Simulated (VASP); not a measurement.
OSZICAR of a VASP finite-difference run for elastic constants (IBRION = 6, with small strains and atomic displacements) on Te (trig):

**OSZICAR**
```
...
DAV:   2    -0.943101724770E+01    0.18243E-01   -0.53601E-02   482   0.151E+00    0.727E-01
DAV:   3    -0.942386599801E+01    0.71512E-02   -0.60586E-03   497   0.446E-01    0.313E-01
DAV:   4    -0.942044098412E+01    0.34250E-02   -0.63913E-03   447   0.406E-01    0.292E-01
DAV:   5    -0.942042388952E+01    0.17095E-04   -0.39941E-04   595   0.127E-01    0.145E-01
DAV:   6    -0.942042505649E+01   -0.11670E-05   -0.93262E-06   533   0.226E-02    0.290E-02
DAV:   7    -0.942042330334E+01    0.17531E-05   -0.51003E-07   507   0.500E-03    0.225E-02
DAV:   8    -0.942042189136E+01    0.14120E-05   -0.19646E-07   314   0.337E-03    0.624E-03
DAV:   9    -0.942042223326E+01   -0.34190E-06   -0.27101E-08   221   0.122E-03    0.469E-04
DAV:  10    -0.942042223721E+01   -0.39485E-08   -0.60285E-09   221   0.632E-04
   7 F= -.94204222E+01 E0= -.94204222E+01  d E =-.744009E-12
       N       E                     dE             d eps       ncg     rms          rms(c)
DAV:   1    -0.943671788430E+01   -0.16296E-01   -0.74595E-01  1326   0.454E+00    0.118E+00
DAV:   2    -0.942971501808E+01    0.70029E-02   -0.22376E-02  1441   0.979E-01    0.429E-01
DAV:   3    -0.942683366929E+01    0.28813E-02   -0.25525E-03  1596   0.300E-01    0.199E-01
DAV:   4    -0.942548883286E+01    0.13448E-02   -0.26711E-03  1461   0.275E-01    0.155E-01
DAV:   5    -0.942549417148E+01   -0.53386E-05   -0.15157E-04  1603   0.785E-02    0.127E-01
DAV:   6    -0.942550092528E+01   -0.67538E-05   -0.12039E-05  1715   0.251E-02    0.254E-02
DAV:   7    -0.942550177679E+01   -0.85151E-06   -0.98194E-07  1608   0.652E-03    0.116E-02
DAV:   8    -0.942550227536E+01   -0.49857E-06   -0.19070E-07  1008   0.281E-03    0.455E-03
DAV:   9    -0.942550254783E+01   -0.27248E-06   -0.48606E-08   803   0.160E-03    0.107E-03
DAV:  10    -0.942550261386E+01   -0.66027E-07   -0.10003E-08   683   0.788E-04
   8 F= -.94255026E+01 E0= -.94255026E+01  d E =-.510631E-12
       N       E                     dE             d eps       ncg     rms          rms(c)
DAV:   1    -0.944182183013E+01   -0.16319E-01   -0.58408E-01  1336   0.376E+00    0.777E-01
DAV:   2    -0.943094646574E+01    0.10875E-01   -0.21910E-02  1426   0.951E-01    0.353E-01
DAV:   3    -0.942569942520E+01    0.52470E-02   -0.89183E-03  1526   0.556E-01    0.114E-01
DAV:   4    -0.942546390237E+01    0.23552E-03   -0.16381E-03  1606   0.236E-01    0.545E-02
DAV:   5    -0.942549278924E+01   -0.28887E-04   -0.72948E-05  1461   0.577E-02    0.204E-02
DAV:   6    -0.942549930646E+01   -0.65172E-05   -0.72254E-06  1436   0.192E-02    0.108E-02
DAV:   7    -0.942550234049E+01   -0.30340E-05   -0.35387E-06  1446   0.132E-02    0.175E-03
DAV:   8    -0.942550253087E+01   -0.19039E-06   -0.19322E-07  1298   0.343E-03    0.881E-04
DAV:   9    -0.942550258791E+01   -0.57036E-07   -0.69753E-08  1008   0.207E-03
   9 F= -.94255026E+01 E0= -.94255026E+01  d E =-.511027E-12
       N       E                     dE             d eps       ncg     rms          rms(c)
DAV:   1    -0.943327037030E+01   -0.77678E-02   -0.55775E-01   863   0.401E+00    0.686E-01
DAV:   2    -0.942754706283E+01    0.57233E-02   -0.19348E-02   913   0.901E-01    0.246E-01
DAV:   3    -0.942420417474E+01    0.33429E-02   -0.32988E-03  1013   0.348E-01    0.144E-01
DAV:   4    -0.942328391215E+01    0.92026E-03   -0.21800E-03   998   0.272E-01    0.419E-02
DAV:   5    -0.942337572441E+01   -0.91812E-04   -0.24403E-04  1033   0.941E-02    0.323E-02
DAV:   6    -0.942340884313E+01   -0.33119E-04   -0.11518E-05  1023   0.219E-02    0.144E-02
DAV:   7    -0.942348296712E+01   -0.74124E-04   -0.90758E-06   963   0.191E-02    0.571E-03
DAV:   8    -0.942349631426E+01   -0.13347E-04   -0.13295E-06  1033   0.681E-03    0.149E-03
DAV:   9    -0.942350329662E+01   -0.69824E-05   -0.41201E-08   464   0.161E-03    0.567E-04
DAV:  10    -0.942350941502E+01   -0.61184E-05   -0.27414E-08   449   0.114E-03    0.466E-04
DAV:  11    -0.942350941105E+01    0.39687E-08   -0.67787E-09   444   0.586E-04
  10 F= -.94235094E+01 E0= -.94235094E+01  d E =-.248115E-12
       N       E                     dE             d eps       ncg     rms          rms(c)
DAV:   1    -0.944705249102E+01   -0.23543E-01   -0.92388E-01   888   0.507E+00    0.120E+00
DAV:   2    -0.943192681351E+01    0.15126E-01   -0.40853E-02   898   0.128E+00    0.362E-01
DAV:   3    -0.942472077501E+01    0.72060E-02   -0.87915E-03   973   0.567E-01    0.223E-01
DAV:   4    -0.942338166085E+01    0.13391E-02   -0.39124E-03   983   0.367E-01    0.720E-02
DAV:   5    -0.942341064742E+01   -0.28987E-04   -0.30601E-04  1003   0.109E-01    0.437E-02
DAV:   6    -0.942341368718E+01   -0.30398E-05   -0.10436E-05  1038   0.225E-02    0.261E-02
DAV:   7    -0.942341664574E+01   -0.29586E-05   -0.49532E-06   903   0.162E-02    0.520E-03
DAV:   8    -0.942341671641E+01   -0.70670E-07   -0.25909E-07  1022   0.405E-03
  11 F= -.94234167E+01 E0= -.94234167E+01  d E =-.470081E-12
       N       E                     dE             d eps       ncg     rms          rms(c)
DAV:   1    -0.943514981725E+01   -0.11733E-01   -0.53960E-01  1371   0.368E+00    0.827E-01
DAV:   2    -0.942767578722E+01    0.74740E-02   -0.22880E-02  1431   0.950E-01    0.260E-01
DAV:   3    -0.942405454308E+01    0.36212E-02   -0.47805E-03  1511   0.419E-01    0.150E-01
DAV:   4    -0.942344870103E+01    0.60584E-03   -0.18071E-03  1546   0.250E-01    0.460E-02
DAV:   5    -0.942345996303E+01   -0.11262E-04   -0.13625E-04  1551   0.734E-02    0.305E-02
DAV:   6    -0.942346171263E+01   -0.17496E-05   -0.50358E-06  1606   0.155E-02    0.177E-02
DAV:   7    -0.942346334878E+01   -0.16361E-05   -0.28577E-06  1386   0.125E-02    0.220E-03
DAV:   8    -0.942346337141E+01   -0.22638E-07   -0.10379E-07   938   0.253E-03
  12 F= -.94234634E+01 E0= -.94234634E+01  d E =-.109958E-12
       N       E                     dE             d eps       ncg     rms          rms(c)
DAV:   1    -0.944816811227E+01   -0.24705E-01   -0.70116E-01  1346   0.425E+00    0.110E+00
DAV:   2    -0.943192009339E+01    0.16248E-01   -0.34126E-02  1416   0.117E+00    0.375E-01
DAV:   3    -0.942431313986E+01    0.76070E-02   -0.10945E-02  1466   0.623E-01    0.197E-01
DAV:   4    -0.942344450624E+01    0.86863E-03   -0.30328E-03  1556   0.322E-01    0.603E-02
DAV:   5    -0.942345635656E+01   -0.11850E-04   -0.19507E-04  1616   0.902E-02    0.332E-02
DAV:   6    -0.942346021680E+01   -0.38602E-05   -0.93203E-06  1536   0.206E-02    0.187E-02
DAV:   7    -0.942346326631E+01   -0.30495E-05   -0.43572E-06  1386   0.156E-02    0.317E-03
DAV:   8    -0.942346336148E+01   -0.95179E-07   -0.24584E-07  1576   0.351E-03
  13 F= -.94234634E+01 E0= -.94234634E+01  d E =-.109722E-12
       N       E                     dE             d eps       ncg     rms          rms(c)
DAV:   1    -0.943238013342E+01   -0.89169E-02   -0.32689E-01  1346   0.320E+00    0.430E-01
DAV:   2    -0.942862805148E+01    0.37521E-02   -0.14649E-02  1546   0.776E-01    0.198E-01
DAV:   3    -0.942672814587E+01    0.18999E-02   -0.34730E-03  1481   0.357E-01    0.750E-02
DAV:   4    -0.942663965525E+01    0.88491E-04   -0.56800E-04  1601   0.140E-01    0.371E-02
DAV:   5    -0.942663955553E+01    0.99721E-07   -0.22775E-05  1596   0.333E-02    0.193E-02
DAV:   6    -0.942664163802E+01   -0.20825E-05   -0.38926E-06  1491   0.132E-02    0.994E-03
DAV:   7    -0.942664224229E+01   -0.60427E-06   -0.88200E-07  1421   0.677E-03    0.311E-03
DAV:   8    -0.942664228866E+01   -0.46374E-07   -0.93039E-08   813   0.224E-03
  14 F= -.94266423E+01 E0= -.94266423E+01  d E =-.181802E-14
       N       E                     dE             d eps       ncg     rms          rms(c)
DAV:   1    -0.942584091539E+01    0.80133E-03   -0.26356E-01  1326   0.291E+00    0.204E-01
DAV:   2    -0.942653226725E+01   -0.69135E-03   -0.82249E-03  1566   0.602E-01    0.604E-02
DAV:   3    -0.942653523678E+01   -0.29695E-05   -0.10679E-04  1511   0.834E-02    0.339E-02
DAV:   4    -0.942653896589E+01   -0.37291E-05   -0.17967E-05  1601   0.291E-02    0.113E-02
DAV:   5    -0.942654003865E+01   -0.10728E-05   -0.19264E-06  1471   0.903E-03    0.507E-03
DAV:   6    -0.942654010427E+01   -0.65624E-07   -0.13538E-07   978   0.286E-03
  15 F= -.94265401E+01 E0= -.94265401E+01  d E =-.446537E-14
       N       E                     dE             d eps       ncg     rms          rms(c)
DAV:   1    -0.942578004367E+01    0.75999E-03   -0.20010E-01  1326   0.259E+00    0.189E-01
DAV:   2    -0.942630260547E+01   -0.52256E-03   -0.70938E-03  1621   0.559E-01    0.768E-02
DAV:   3    -0.942631105352E+01   -0.84480E-05   -0.17612E-04  1396   0.988E-02    0.771E-02
DAV:   4    -0.942631061384E+01    0.43968E-06   -0.10042E-05  1702   0.223E-02    0.544E-02
DAV:   5    -0.942631015048E+01    0.46337E-06   -0.45548E-06  1426   0.157E-02    0.408E-03
DAV:   6    -0.942631014911E+01    0.13719E-08   -0.53594E-07  1461   0.508E-03
  16 F= -.94263101E+01 E0= -.94263101E+01  d E =-.657432E-14
       N       E                     dE             d eps       ncg     rms          rms(c)
DAV:   1    -0.942585890626E+01    0.45124E-03   -0.24160E-01  1326   0.279E+00    0.341E-01
DAV:   2    -0.942628600245E+01   -0.42710E-03   -0.92295E-03  1576   0.638E-01    0.163E-01
DAV:   3    -0.942631117157E+01   -0.25169E-04   -0.44401E-04  1451   0.143E-01    0.115E-01
DAV:   4    -0.942631011480E+01    0.10568E-05   -0.26416E-05  1626   0.360E-02    0.575E-02
DAV:   5    -0.942631051432E+01   -0.39951E-06   -0.53420E-06  1516   0.172E-02    0.895E-03
DAV:   6    -0.942631055286E+01   -0.38544E-07   -0.72948E-07  1521   0.593E-03
  17 F= -.94263106E+01 E0= -.94263106E+01  d E =-.650994E-14
```

### Question
Which electronic solver shows in the log?

### Answer
It is blocked Davidson (ALGO = Normal, or the opening steps of other solvers). The INCAR had ALGO = Normal.

### Question
Can the final energy be trusted as converged?

### Answer
Electronically, yes: the calculation finished and met its thresholds. But the last energy belongs to a slightly distorted structure, so it isn't the energy of the relaxed crystal. It stopped with EDIFF = 1E-7, NELM = 100 (PBE GGA, plane waves, VASP's PBE PAW potentials (set 64)).

The compound is Te in the trig structure. It was relaxed first.
